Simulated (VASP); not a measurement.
BaCd$_{2}$P$_{2}$ (space group P-3m1): the formation energy from VASP (plane waves, PAW) at several levels of theory. The references are the elements' solids at the same level; no temperature or zero-point terms are added.

| level | formation energy (eV/atom) |
|---|---|
| LDA | -0.605 |
| r2SCAN | -0.727 |

The cell of the LDA run:

```xyz
5
Lattice="4.3309 0.0000 0.0000 -2.1655 3.7507 0.0000 0.0000 0.0000 7.4062" Properties=species:S:1:pos:R:3 pbc="T T T"
Ba     0.0000     0.0000     0.0000
Cd     2.1655     1.2502     2.7348
Cd     0.0000     2.5005     4.6715
P      2.1655     1.2502     5.4384
P      0.0000     2.5005     1.9679
```

Only levels that ran to the end are used. Left out are those held back, those with too coarse a band path, GW runs whose mesh misses a band edge, hybrids' fits of cells that aren't cubic and levels without matching references; a question may draw on a part of the rest.
